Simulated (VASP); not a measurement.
Computed with PBE GGA, VASP's PBE PAW potentials (set 64) (plane waves; VASP).

VASP ran on this input.

### INCAR
```
SYSTEM = Mg27Se27
PREC = Normal
ENCUT = 400
EDIFF = 1E-5
NELM = 100
ALGO = Fast
LREAL = Auto
LASPH = .TRUE.
ISMEAR = 0
SIGMA = 0.05
GGA = PE
LMAXMIX = 4
LWAVE = .TRUE.
LCHARG = .FALSE.
NELMIN = 4
SYMPREC = 1E-4
IBRION = 2
ISIF = 2
NSW = 20
EDIFFG = -0.03
```

**KPOINTS**
```
Automatic mesh
0
Gamma
1 1 1
0 0 0
```

### POSCAR
```
Mg27Se27
1
    0.0000000000     8.2561680444     8.2561680444
    8.2561680444     0.0000000000     8.2561680444
    8.2561680444     8.2561680444     0.0000000000
Mg Se
27 27
Direct
  0.0000000000   0.0000000000   0.0000000000
  0.0000000000   0.0000000000   0.3333330000
  0.0000000000   0.0000000000   0.6666670000
  0.0000000000   0.3333330000   0.0000000000
  0.0000000000   0.3333330000   0.3333330000
  1.0000000000   0.3333330000   0.6666670000
  0.0000000000   0.6666670000   0.0000000000
  0.0000000000   0.6666670000   0.3333330000
  1.0000000000   0.6666670000   0.6666670000
  0.3333330000   0.0000000000   0.0000000000
  0.3333330000   0.0000000000   0.3333330000
  0.3333330000   1.0000000000   0.6666670000
  0.3333330000   0.3333330000   0.0000000000
  0.3333330000   0.3333330000   0.3333330000
  0.3333330000   0.3333330000   0.6666670000
  0.3333330000   0.6666670000   0.0000000000
  0.3333330000   0.6666670000   0.3333330000
  0.3333330000   0.6666670000   0.6666670000
  0.6666670000   0.0000000000   0.0000000000
  0.6666670000   0.0000000000   0.3333330000
  0.6666670000   1.0000000000   0.6666670000
  0.6666670000   0.3333330000   0.0000000000
  0.6666670000   0.3333330000   0.3333330000
  0.6666670000   0.3333330000   0.6666670000
  0.6666670000   0.6666670000   0.0000000000
  0.6666670000   0.6666670000   0.3333330000
  0.6666670000   0.6666670000   0.6666670000
  0.1666670000   0.1666670000   0.1666670000
  0.1666670000   0.1666670000   0.5000000000
  0.1666670000   0.1666670000   0.8333330000
  0.1666670000   0.5000000000   0.1666670000
  0.1666670000   0.5000000000   0.5000000000
  0.1666670000   0.5000000000   0.8333330000
  0.1666670000   0.8333330000   0.1666670000
  0.1666670000   0.8333330000   0.5000000000
  0.1666670000   0.8333330000   0.8333330000
  0.5000000000   0.1666670000   0.1666670000
  0.5000000000   0.1666670000   0.5000000000
  0.5000000000   0.1666670000   0.8333330000
  0.5000000000   0.5000000000   0.1666670000
  0.5000000000   0.5000000000   0.5000000000
  0.5000000000   0.5000000000   0.8333330000
  0.5000000000   0.8333330000   0.1666670000
  0.5000000000   0.8333330000   0.5000000000
  0.5000000000   0.8333330000   0.8333330000
  0.8333330000   0.1666670000   0.1666670000
  0.8333330000   0.1666670000   0.5000000000
  0.8333330000   0.1666670000   0.8333330000
  0.8333330000   0.5000000000   0.1666670000
  0.8333330000   0.5000000000   0.5000000000
  0.8333330000   0.5000000000   0.8333330000
  0.8333330000   0.8333330000   0.1666670000
  0.8333330000   0.8333330000   0.5000000000
  0.8333330000   0.8333330000   0.8333330000
```

POTCAR, in this order: Mg Se (PBE.64 set). Program: vasp_gam.

The run wrote:

File OSZICAR:
```
       N       E                     dE             d eps       ncg     rms          rms(c)
DAV:   1     0.144020330898E+04    0.14402E+04   -0.79600E+04   272   0.112E+03
DAV:   2     0.267806155478E+02   -0.14134E+04   -0.13322E+04   424   0.208E+02
DAV:   3    -0.196843179726E+03   -0.22362E+03   -0.22121E+03   320   0.856E+01
DAV:   4    -0.204647335925E+03   -0.78042E+01   -0.77804E+01   312   0.162E+01
DAV:   5    -0.204751542640E+03   -0.10421E+00   -0.10398E+00   328   0.215E+00    0.158E+01
RMM:   6    -0.195760966309E+03    0.89906E+01   -0.14694E+01   272   0.586E+00    0.962E+00
RMM:   7    -0.194447864329E+03    0.13131E+01   -0.15762E+01   272   0.607E+00    0.489E+00
RMM:   8    -0.194631069544E+03   -0.18321E+00   -0.31085E+00   272   0.299E+00    0.274E+00
RMM:   9    -0.194373564425E+03    0.25751E+00   -0.69182E-01   272   0.143E+00    0.282E-01
RMM:  10    -0.194394027966E+03   -0.20464E-01   -0.20816E-01   272   0.734E-01    0.656E-01
RMM:  11    -0.194383480600E+03    0.10547E-01   -0.21329E-02   272   0.298E-01    0.280E-01
RMM:  12    -0.194382212108E+03    0.12685E-02   -0.62399E-03   272   0.136E-01    0.102E-01
RMM:  13    -0.194382140853E+03    0.71255E-04   -0.17699E-03   272   0.745E-02    0.930E-03
RMM:  14    -0.194382158340E+03   -0.17487E-04   -0.12983E-04   244   0.257E-02    0.129E-02
RMM:  15    -0.194382165266E+03   -0.69251E-05   -0.22432E-05   179   0.925E-03
   1 F= -.19438217E+03 E0= -.19438217E+03  d E =-.194382E+03
```

File OUTCAR:
```
------------------------ aborting loop because EDIFF is reached ----------------------------------------
  FORCE on cell =-STRESS in cart. coord.  units (eV):
  Direction    XX          YY          ZZ          XY          YZ          ZX
  --------------------------------------------------------------------------------------
  Total       10.3293340     10.3293340     10.3293340      0.0000000      0.0000000      0.0000000
  in kB       14.7033851     14.7033851     14.7033851      0.0000000      0.0000000      0.0000000
  external PRESSURE =      14.7033851 kB  Pullay stress =       0.0000000 kB
  volume of cell :     1125.55
      direct lattice vectors                 reciprocal lattice vectors
     0.000000000  8.256168044  8.256168044    -0.060560783  0.060560783  0.060560783
     8.256168044  0.000000000  8.256168044     0.060560783 -0.060560783  0.060560783
     8.256168044  8.256168044  0.000000000     0.060560783  0.060560783 -0.060560783
 POSITION                                       TOTAL-FORCE (eV/Angst)
 -----------------------------------------------------------------------------------
      0.00000      0.00000      0.00000         0.000000     -0.000000     -0.000000
      2.75205      2.75205      0.00000         0.000000     -0.000000     -0.000000
      5.50411      5.50411      0.00000         0.000000     -0.000000     -0.000000
      2.75205      0.00000      2.75205         0.000000     -0.000000     -0.000000
      5.50411      2.75205      2.75205         0.000000     -0.000000     -0.000000
      8.25617      5.50411      2.75205         0.000000     -0.000000     -0.000000
      5.50411      0.00000      5.50411         0.000000     -0.000000      0.000000
      8.25617      2.75205      5.50411         0.000000      0.000000     -0.000000
     11.00823      5.50411      5.50411         0.000000     -0.000000     -0.000000
      0.00000      2.75205      2.75205         0.000000     -0.000000     -0.000000
      2.75205      5.50411      2.75205         0.000000     -0.000000     -0.000000
      5.50411      8.25617      2.75205         0.000000     -0.000000      0.000000
      2.75205      2.75205      5.50411         0.000000     -0.000000     -0.000000
      5.50411      5.50411      5.50411         0.000000     -0.000000      0.000000
      8.25617      8.25617      5.50411         0.000000     -0.000000     -0.000000
      5.50411      2.75205      8.25617         0.000000     -0.000000      0.000000
      8.25617      5.50411      8.25617         0.000000     -0.000000     -0.000000
     11.00823      8.25617      8.25617         0.000000     -0.000000     -0.000000
      0.00000      5.50411      5.50411         0.000000     -0.000000     -0.000000
      2.75205      8.25617      5.50411         0.000000     -0.000000     -0.000000
      5.50411     11.00823      5.50411         0.000000     -0.000000     -0.000000
      2.75205      5.50411      8.25617         0.000000     -0.000000     -0.000000
      5.50411      8.25617      8.25617         0.000000     -0.000000     -0.000000
      8.25617     11.00823      8.25617         0.000000     -0.000000      0.000000
      5.50411      5.50411     11.00823         0.000000     -0.000000     -0.000000
      8.25617      8.25617     11.00823         0.000000     -0.000000     -0.000000
     11.00823     11.00823     11.00823         0.000000     -0.000000     -0.000000
      2.75206      2.75206      2.75206        -0.000000      0.000000      0.000000
      5.50411      5.50411      2.75206        -0.000000     -0.000000      0.000000
      8.25617      8.25617      2.75206        -0.000000     -0.000000      0.000000
      5.50411      2.75206      5.50411        -0.000000      0.000000      0.000000
      8.25617      5.50411      5.50411         0.000000      0.000000      0.000000
     11.00822      8.25617      5.50411         0.000000     -0.000000      0.000000
      8.25617      2.75206      8.25617         0.000000      0.000000     -0.000000
     11.00822      5.50411      8.25617         0.000000      0.000000     -0.000000
     13.76027      8.25617      8.25617         0.000000     -0.000000      0.000000
      2.75206      5.50411      5.50411        -0.000000     -0.000000      0.000000
      5.50411      8.25617      5.50411        -0.000000      0.000000     -0.000000
      8.25617     11.00822      5.50411        -0.000000      0.000000      0.000000
      5.50411      5.50411      8.25617         0.000000      0.000000     -0.000000
      8.25617      8.25617      8.25617         0.000000     -0.000000     -0.000000
     11.00822     11.00822      8.25617         0.000000     -0.000000      0.000000
      8.25617      5.50411     11.00822         0.000000      0.000000     -0.000000
     11.00822      8.25617     11.00822         0.000000      0.000000     -0.000000
     13.76027     11.00822     11.00822         0.000000      0.000000      0.000000
      2.75206      8.25617      8.25617         0.000000      0.000000      0.000000
      5.50411     11.00822      8.25617        -0.000000     -0.000000      0.000000
      8.25617     13.76027      8.25617        -0.000000      0.000000      0.000000
      5.50411      8.25617     11.00822         0.000000      0.000000     -0.000000
      8.25617     11.00822     11.00822         0.000000     -0.000000     -0.000000
     11.00822     13.76027     11.00822        -0.000000     -0.000000     -0.000000
      8.25617      8.25617     13.76027        -0.000000      0.000000      0.000000
     11.00822     11.00822     13.76027        -0.000000     -0.000000      0.000000
     13.76027     13.76027     13.76027         0.000000     -0.000000     -0.000000
 -----------------------------------------------------------------------------------
    total drift:                               -0.000000     -0.000000      0.000000
  FREE ENERGIE OF THE ION-ELECTRON SYSTEM (eV)
  ---------------------------------------------------
  free  energy   TOTEN  =      -194.3821652655 eV

  energy  without entropy=     -194.3821652655  energy(sigma->0) =     -194.38216527

 reached required accuracy - stopping structural energy minimisation
```
(Selected blocks of OUTCAR.)

The supercell is sampled at Γ alone, which is coarse: total energies, pressure and levels can be off, energies of defects by several tenths of an eV.

The cell is a supercell, built from a database entry that may be metastable or hypothetical.
